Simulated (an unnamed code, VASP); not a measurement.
# H2O: VASP beside the unnamed code

Aim: how closely do two programs agree when they are given the same cell, functional and k mesh?

Main program and level: unnamed code; plane waves, with VASP 6.6.1 beside it; single point at r2SCAN with rVV10.

### 1. Starting point

The cell holds 3 atoms: 1 O and 2 H. Its edges and angles: a = 10.000 Å, b = 12.500 Å, c = 12.000 Å, α = 90.0°, β = 90.0°, γ = 90.0°. Vacuum lies along a, b and c.

Structure file:

```cif
data_structure
_symmetry_space_group_name_H-M 'P 1'
_symmetry_Int_Tables_number 1
_cell_length_a 10.0000
_cell_length_b 12.5000
_cell_length_c 12.0000
_cell_angle_alpha 90.000
_cell_angle_beta 90.000
_cell_angle_gamma 90.000
_cell_volume 1500.00
loop_
_atom_site_label
_atom_site_type_symbol
_atom_site_fract_x
_atom_site_fract_y
_atom_site_fract_z
_atom_site_occupancy
O1 O 0.50000 0.50000 0.52491 1
H2 H 0.50000 0.56139 0.47512 1
H3 H 0.50000 0.43861 0.47512 1
```

### 2. The unnamed code: single point, r2SCAN with rVV10

The unnamed code runs on its default PAW (the set named soft_2) files.

With cell and atoms fixed, the geometry can't cause a difference; cores, projectors, grids and the points listed under the comparison can.

Input file input.yaml:

```yaml
crystal:
  lattice:
    - [10.0, 0.0, 0.0]
    - [0.0, 12.5, 0.0]
    - [0.0, 0.0, 12.0]
  atoms:
    - { symbol: O, position: [0.4999999969, 0.4999999987, 0.5249125506] }
    - { symbol: H, position: [0.5000000016, 0.5613905335, 0.4751208095] }
    - { symbol: H, position: [0.5000000016, 0.4386094678, 0.4751208099] }
hamiltonian:
  xc: r2scan
  pseudopotentials: { kind: paw }
  dispersion: rvv10
kpoints:
  mp_grid: { grid: [1, 1, 1] }
scf:
  occupations: { method: gaussian, width: 0.01 }
  n_extra_bands: 4
output:
  forces: true
  eigenvalues: true
  write_density: true
  write_potential: true
  elf: true
  volumetric_format: npy
```

The run is started by

```sh
$ dft run input.yaml --threads 2 --pin off --max-ram 4608MiB --backend cpu --events-out ev --progress --plain --runs-dir out
```

Numbers of over 12 decimals in the logs are rounded to 6 here.

Log:

```text
scf.n_extra_bands = 4 over 4 filled bands (N_el = 8.0): the run solves 8 bands
Engine: dft, aarch64-unknown-linux-gnu
Pseudopotentials: kind: paw
Pseudopotential: O, paw, valence charge 6, recommended cutoff 500 eV (meta_gga), O.paw
Pseudopotential: H, paw, valence charge 1, recommended cutoff 500 eV (meta_gga), H.paw
Functional definition: r2SCAN+rVV10
  parameter k0 = 0.174
  parameter k1 = 0.065
  parameter a1 = 4.9479
  exchange = r2scan_x(k0 = k0, k1 = k1, a1 = a1)
  correlation = r2scan_c + rvv10(11.95, 0.0093)
Crystal: 3 atoms, lattice volume = 1500.000 Å³
Basis set: ecut = 500 eV, 38131 PW (Γ), exchange–correlation on 360×432×400 points (64 copies of the dense FFT grid, shifted against one another)
Bands: 8, of which v1, the nominal top of the filled ones, is band 4 counted from 1 (3 counted from 0)
Symmetry: 4 space group operations
Space group: Pmm2 (ITA 25), of the structure as read, at distance tolerance 1.1e-4 Å
k-points: 1
Non-local potential: O, projectors of the file, l = 0: 2, l = 1: 2, l = 2: 1
Non-local potential: H, projectors of the file, l = 0: 2, l = 1: 1
PAW form: soft (Blöchl's): semilocal exchange-correlation on the pseudo side does not see the compensation charge
rVV10 density: all electrons in the spheres
PAW frozen core: O, regenerated for the run's functional (the file was generated under x = pbe(κ = 0.804, μ = 0.219515), c = pbe(β = 0.066725))
PAW one-centre angular grid: O, 302 points (default); XC on 160 Gauss nodes
PAW one-centre angular grid: H, 302 points (default); XC on 160 Gauss nodes
Initial density: superposition of atomic densities (neutral atoms: chi_scale 0, normalization atom), corrected by the library's trained network
Initial wavefunctions: pseudopotential atomic-orbital guess
Functional: x = r2scan, c = r2scan + rvv10(b = 11.95, C = 0.0093); τ floored in thin density (d = 2e-4 eV/Å³)
SCF iter   1: F=—  HF=-599.993795 eV  |F-HF|=—  |Δ(HF+E_count)|=         —  Δρ=1.01e-3  dr2=2.35e-2  dr2_τ=1.54e-1  ethr=1.77e-3  ⟨swp⟩=7.0  Hψ=86  notcnv=0
preconditioner: auto → Resta (q_TF=auto, 1.140 Å⁻¹)  ε∞=1.0  [insulator: Δε(μ)=7.145 eV  Ē_g=10.745 eV  σ=0.010 eV  W_gap=1.00  n_scr=34 (ndim 8)  ℏωp=2.3 eV  f_vac=0.931  D(μ)=0.00/eV (n_scr^D=0)  ε∞_Penn≈1.0  vacuum switching on, ρ_ref=8.4e-3 e/Å³]
SCF iter   2: F=—  HF=-599.923649 eV  |F-HF|=—  |Δ(HF+E_count)|=   7.01e-2  Δρ=9.21e-4  dr2=5.83e-3  dr2_τ=1.46e-3  ethr=2.93e-4  ⟨swp⟩=4.0  Hψ=29  notcnv=0
SCF iter   3: F=—  HF=-599.923148 eV  |F-HF|=—  |Δ(HF+E_count)|=   5.01e-4  Δρ=2.89e-4  dr2=6.38e-4  dr2_τ=6.19e-5  ethr=7.29e-5  ⟨swp⟩=3.0  Hψ=16  notcnv=0
SCF iter   4: F=—  HF=-599.923655 eV  |F-HF|=—  |Δ(HF+E_count)|=   5.07e-4  Δρ=7.26e-5  dr2=6.46e-5  dr2_τ=8.31e-6  ethr=7.97e-6  ⟨swp⟩=5.0  Hψ=26  notcnv=0
SCF iter   5: F=—  HF=-599.923687 eV  |F-HF|=—  |Δ(HF+E_count)|=   3.15e-5  Δρ=1.22e-5  dr2=1.30e-6  dr2_τ=1.15e-7  ethr=8.08e-7  ⟨swp⟩=5.0  Hψ=21  notcnv=0
SCF iter   6: F=—  HF=-599.923699 eV  |F-HF|=—  |Δ(HF+E_count)|=   1.23e-5  Δρ=4.00e-6  dr2=1.11e-7  dr2_τ=1.47e-8  ethr=1.62e-8  ⟨swp⟩=3.0  Hψ=18  notcnv=0
SCF iter   7: F=-599.923699 eV  HF=-599.923699 eV  |F-HF|=2.99e-10  |Δ(HF+E_count)|=   1.99e-7  Δρ=3.47e-7  dr2=8.36e-10  dr2_τ=7.32e-11  ethr=1.25e-9  ⟨swp⟩=14.0  Hψ=74  notcnv=0
SCF 1 converged in 7 iterations: F = -599.923699 eV  dr2 = 8.36e-10
  greatest PAW one-centre occupation: 0.874 electrons in one spin orbital (limit 2), on the O atom at site 0 (counted from 0), in its partial waves of l = 0
WARN: The output density's exchange-correlation potential varies sharply where the density is thin. Do not read a vacuum level from v_tot or v_xc, or from such a field of the output density. On a cell that repeats whose density bears no net charge and no dipole along the vacuum's axis use v_es (v_loc + v_h of the components); under efield.dipole_correction with no amplitude use v_es + v_field, which holds any externa [...]
SCF converged after 7 iterations
Free energy (F): -599.923699 eV
Harris-Foulkes:  -599.923699 eV  (|F-HF|=2.99e-10)
Internal energy: -599.923699 eV  (E = F + TS)
E sigma→0 (E₀):  -599.923699 eV
Fermi energy:    -3.889356 eV
--- Per-component energies (eV) ---
  E_band       = -113.645240
  E_kinetic    = 202.990131
  E_local      = -1147.250564  (includes V_loc(G=0)·N_el)
  E_nonlocal   = 51.082067
  E_hartree    = 469.753450
  E_xc         = -89.602459
  E_vxc        = -130.942631  (∫ρ·V_xc dr)
  E_paw        = -161.522562  (= ΣΔE_a)
  E_vpaw       = -38.948616  (= ΣTr[D̂ρ^β])
  E_aug_tail   = 0.000234  (compensation charges beyond the density's cutoff)
  E_vtau       = 9.916807  (kinetic-family band-sum trace: ∫τ·v_τ [+ j·A + Jᵃ·Aᵃ] dr)
  E_ewald      = 74.657945
  E_core_change = -0.031941  (= ΣΔE_core)
  E_smearing   = -0.000000  (= −TS)
  E_closure    = 0.000000  (closes the sum)
  Σ components = -599.923699   (vs F -599.923699, Δ=0.00e0)
--- Forces (eV/Å), atoms counted from 1 ---
  atom   1  O      0.00000000     0.00000000    -0.70080518
  atom   2  H      0.00000000    -0.50178723     0.35040251
  atom   3  H      0.00000000     0.50178723     0.35040251
  max |Σ_I F_I| component: 1.68e-7 eV/Å
--- Band table (eV) ---
  k-point 0: bands = ["-26.4273", "-13.3275", "-9.6041", "-7.4636", "-0.3151", "0.5548", "0.8857", "1.0510"]
```

It took 2.4 min on 2 threads of Arm Neoverse V2, shared host; peak memory 3.6 GiB; 4.6 min of CPU time.

In the SCF lines HF is the Harris–Foulkes energy and dr2 the Hartree energy of the density residual, in eV; the loop may stop once dr2 is under the threshold and the program's other checks hold. Hψ counts applications of the Hamiltonian.

### 3. VASP: single point, r2SCAN with rVV10

The same cell, functional, mesh and smearing now go to VASP, with its own data sets and cutoff.

Lines of VASP's logs that name or quote its potential files are left out.

Input file INCAR:

```
SYSTEM = H2O
PREC = Normal
ENCUT = 400
EDIFF = 1E-05
NELM = 120
ISMEAR = 0
SIGMA = 0.01
LREAL = Auto
ALGO = Normal
METAGGA = R2SCAN
LUSE_VDW = .TRUE.
IVDW_NL = 2
BPARAM = 11.95
CPARAM = 0.0093
LASPH = .TRUE.
NBANDS = 10
LORBIT = 11
LWAVE = .FALSE.
LCHARG = .FALSE.
NCORE = 4
ISYM = 0
```

Input file POSCAR:

```
H2O
1.0
   10.0000000000      0.0000000000      0.0000000000
    0.0000000000     12.5000000000      0.0000000000
    0.0000000000      0.0000000000     12.0000000000
O H
1 2
Direct
    0.4999999969      0.4999999987      0.5249125506
    0.5000000016      0.5613905335      0.4751208095
    0.5000000016      0.4386094678      0.4751208099
```

Input file KPOINTS:

```
Automatic mesh
0
Gamma
1 1 1
0 0 0
```

PAW data sets: O and H (PBE family, release 64).

The run is started by

```sh
$ mpirun -np 4 vasp_gam
```

Log:

```text
[banner, memory and clock lines left out]
running    4 mpi-ranks, on    1 nodes
 distrk:  each k-point on    4 cores,    1 groups
 distr:  one band on    4 cores,    1 groups

 POSCAR found type information on POSCAR O H
 POSCAR found :  2 types and       3 ions
|                                                                             |
|               ----> ADVICE to this user running VASP <----                  |
|                                                                             |
|     You have switched on vdW-DFT.                                           |
|     This routine was written and supplied by Jiri Klimes. We recommend      |
|     that you carefully read and cite the following publications:            |
|       J. Klimes, D.R. Bowler, A. Michelides                                 |
|          J. Phys.: Cond Matt. 22 022201 (2010)                              |
|       J. Klimes, D.R. Bowler, A. Michelides                                 |
|          Phys. Rev. B. 83, 195131 (2011)                                    |
|     and references therein.                                                 |
|                                                                             |

|                                                                             |
|               ----> ADVICE to this user running VASP <----                  |
|                                                                             |
|     You have a (more or less) 'small supercell' and for smaller cells       |
|     it is recommended to use the reciprocal-space projection scheme!        |
|     The real-space optimization is not efficient for small cells and it     |
|     is also less accurate ...                                               |
|     Therefore, set LREAL=.FALSE. in the INCAR file.                         |
|                                                                             |

|                                                                             |
|               ----> ADVICE to this user running VASP <----                  |
|                                                                             |
|     You enforced a specific xc type in the INCAR file but a different       |
|     [... a line on the potential file left out ...]
|     I HOPE YOU KNOW WHAT YOU ARE DOING!                                     |
|                                                                             |

 LDA part: xc-table for (None), standard interpolation
 POSCAR, INCAR and KPOINTS ok, starting setup
 FFT: planning ... GRIDC
 FFT: planning ... GRID_SOFT
 FFT: planning ... GRID
 WAVECAR not read
 entering main loop
       N       E                     dE             d eps       ncg     rms          rms(c)
Total rVV10 correction in eV:      0.3432481     8.0027273
DAV:   1     0.773565547799E+02    0.77357E+02   -0.15873E+03    28   0.292E+02
DAV:   2     0.141559504452E+02   -0.63201E+02   -0.62951E+02    30   0.849E+01
DAV:   3    -0.180506960363E+02   -0.32207E+02   -0.32188E+02    32   0.715E+01
DAV:   4    -0.195105154187E+02   -0.14598E+01   -0.14596E+01    20   0.192E+01
DAV:   5    -0.195220710480E+02   -0.11556E-01   -0.11556E-01    40   0.210E+00    0.735E+00
Total rVV10 correction in eV:      0.3454588     8.0182829
DAV:   6    -0.151136325876E+02    0.44084E+01   -0.55746E+00    20   0.128E+01    0.308E+00
Total rVV10 correction in eV:      0.3462463     8.0231295
DAV:   7    -0.149781865647E+02    0.13545E+00   -0.41810E-01    28   0.376E+00    0.199E+00
Total rVV10 correction in eV:      0.3469884     8.0296954
DAV:   8    -0.149763220631E+02    0.18645E-02   -0.10515E-01    28   0.296E+00    0.495E-01
Total rVV10 correction in eV:      0.3471505     8.0304614
DAV:   9    -0.149703233051E+02    0.59988E-02   -0.65051E-02    22   0.143E+00    0.221E-01
Total rVV10 correction in eV:      0.3471959     8.0309456
DAV:  10    -0.149846181946E+02   -0.14295E-01   -0.16326E-02    20   0.102E+00    0.103E-01
Total rVV10 correction in eV:      0.3471478     8.0284817
DAV:  11    -0.149862798609E+02   -0.16617E-02   -0.14030E-03    30   0.275E-01    0.494E-02
Total rVV10 correction in eV:      0.3469672     8.0198411
DAV:  12    -0.149926014245E+02   -0.63216E-02   -0.55814E-03    20   0.550E-01    0.492E-02
Total rVV10 correction in eV:      0.3468214     8.0152464
DAV:  13    -0.149939441434E+02   -0.13427E-02   -0.89000E-04    20   0.238E-01    0.193E-02
Total rVV10 correction in eV:      0.3466819     8.0099228
DAV:  14    -0.149954812820E+02   -0.15371E-02   -0.26789E-04    20   0.148E-01    0.250E-02
Total rVV10 correction in eV:      0.3466410     8.0085199
DAV:  15    -0.149956985840E+02   -0.21730E-03   -0.57897E-05    20   0.620E-02    0.102E-02
Total rVV10 correction in eV:      0.3465622     8.0058440
DAV:  16    -0.149961479696E+02   -0.44939E-03   -0.73358E-05    20   0.714E-02    0.443E-03
Total rVV10 correction in eV:      0.3465305     8.0049022
DAV:  17    -0.149963173486E+02   -0.16938E-03   -0.10098E-05    24   0.354E-02    0.597E-03
Total rVV10 correction in eV:      0.3465117     8.0043827
DAV:  18    -0.149963802878E+02   -0.62939E-04   -0.96719E-06    20   0.254E-02    0.100E-03
Total rVV10 correction in eV:      0.3465027     8.0041194
DAV:  19    -0.149964268042E+02   -0.46516E-04   -0.18250E-06    20   0.160E-02    0.191E-03
Total rVV10 correction in eV:      0.3464987     8.0040069
DAV:  20    -0.149964439021E+02   -0.17098E-04   -0.85279E-07    20   0.105E-02    0.516E-04
Total rVV10 correction in eV:      0.3464967     8.0039613
DAV:  21    -0.149964378850E+02    0.60170E-05   -0.51907E-07    20   0.907E-03
Total rVV10 correction in eV:      0.3464950     8.0039305
Total rVV10 correction in eV:      0.3464960     8.0039470
   1 F= -.14996438E+02 E0= -.14996438E+02  d E =-.291808E-15
```

Parts of OUTCAR (step 3):

```text
ion  position               nearest neighbor table
   1  0.500  0.500  0.525-   3 0.97   2 0.97
   2  0.500  0.561  0.475-   1 0.97
   3  0.500  0.439  0.475-   1 0.97

 Found      1 irreducible k-points:

   k-points           NKPTS =      1   k-points in BZ     NKDIM =      1   number of bands    NBANDS=     10

   dimension x,y,z NGX =    50 NGY =   64 NGZ =   60
   dimension x,y,z NGXF=   100 NGYF=  128 NGZF=  120

   ENCUT  =  400.0 eV  29.40 Ry    5.42 a.u.  16.31 20.38 19.57*2*pi/ulx,y,z

   NELECT =       8.0000    total number of electrons

 k-points in reciprocal lattice and weights: Automatic mesh
   0.00000000  0.00000000  0.00000000       1.000

 average (electrostatic) potential at core
       1 -84.1428       2 -46.6733       3 -46.6742

 E-fermi :  -7.4213

 k-point     1 :       0.0000    0.0000    0.0000
  band No.  band energies     occupation
      1     -26.4995      2.00000
      2     -13.3715      2.00000
      3      -9.5802      2.00000
      4      -7.4767      2.00000
      5      -0.3551      0.00000
      6       0.5163      0.00000
      7       0.8633      0.00000
      8       1.0319      0.00000
      9       1.1034      0.00000
    ...

  Total       -0.8037239     -1.1026733     -1.0319552     -0.0000162     -0.0008338     -0.0008856
  in kB       -0.8584722     -1.1777855     -1.1022502     -0.0000174     -0.0008906     -0.0009459
  external PRESSURE =      -1.0461693 kB  Pullay stress =       0.0000000 kB

  energy-cutoff  :      400.00
  volume of cell :     1500.00
      direct lattice vectors                 reciprocal lattice vectors
    10.000000000  0.000000000  0.000000000     0.100000000  0.000000000  0.000000000
     0.000000000 12.500000000  0.000000000     0.000000000  0.080000000  0.000000000
     0.000000000  0.000000000 12.000000000     0.000000000  0.000000000  0.083333333

 POSITION                                       TOTAL-FORCE (eV/Angst)
 -----------------------------------------------------------------------------------
      5.00000      6.25000      6.29895        -0.001967      0.000223     -0.507403
      5.00000      7.01738      5.70145         0.000990     -0.290999      0.253588
      5.00000      5.48262      5.70145         0.000977      0.290776      0.253815
 -----------------------------------------------------------------------------------
    total drift:                               -0.002005      0.000815     -0.008701

  FREE ENERGIE OF THE ION-ELECTRON SYSTEM (eV)
  ---------------------------------------------------
  free  energy   TOTEN  =       -14.9964378850 eV

  energy  without entropy=      -14.9964378850  energy(sigma->0) =      -14.99643789

 total charge
# of ion       s       p       d       tot
------------------------------------------
    1        1.597   3.633   0.000   5.230
    2        0.626   0.118   0.000   0.744
    3        0.626   0.118   0.000   0.744
--------------------------------------------------
tot          2.849   3.869   0.000   6.718
```

The run ends at a pressure of -0.10 GPa, with forces up to 0.51 eV/Å.

### 4. Differences

Known differences besides the potentials themselves: VASP keeps PBE cores, the unnamed code makes them for the functional; the cutoff is 500 eV in the unnamed code and 400 eV in VASP (PREC = Normal, projectors in real space). Total energies have different zeros and are not compared.

The two programs side by side:

```
              quantity  unnamed  VASP  difference
gap on the k mesh (eV)   7.149  7.122      +0.027
```

Forces (eV/Å; atoms numbered as in POSCAR):

```
atom       unnamed x, y, z           VASP x, y, z
  O1  0.000, 0.000, -0.701  -0.002, 0.000, -0.507
  H2  0.000, -0.502, 0.350   0.001, -0.291, 0.254
  H3   0.000, 0.502, 0.350    0.001, 0.291, 0.254
```

The forces differ by 127 meV/Å r.m.s., which is 51.1 % of the r.m.s. force of 0.25 eV/Å (both taken over all components).

### 5. Further runs

Further runs change the set-up of one program: the unnamed code's method, potentials or start, or VASP's data sets, cutoff or form of LDA. The table gives the unnamed code less VASP for each quantity, since a change that brings one quantity closer may part another.

```
                 run  r.m.s. force difference (meV/Å)  gap on the k mesh (eV)
            as above                              127                   0.027
cores kept as stored                              129                   0.028
```

The further unnamed-code run took 2 min on 2 threads of Arm Neoverse V2, shared host.

### 6. What came out

```
r.m.s. force difference (single point, r2SCAN with rVV10) : 51 % of the r.m.s. force
```

In words: The r.m.s. force difference is 51 % of the r.m.s. force (single point, r2SCAN with rVV10), beyond the 3 % picked in this series as the mark of a large difference. For single point, r2SCAN with rVV10, no further run moves any of the tabulated differences by more than a quarter of its size. 2 further runs of this series are not shown here. Such differences can come from data sets, numerical settings and the points named under the comparisons, not from the functional's error against experiment.

[Lines on the potential files, build, host, timing and source positions are cut from VASP's logs without a mark.]

[Logs are printed without paths, hosts, clocks, repeated set-up lines and the standing remarks that a program may print on its own settings, such as how far it seeks lower states.]

[Hosts, paths, dates, database ids (printed as entryN), source tags and the programs' standing remarks are cut or masked in the printed files.]
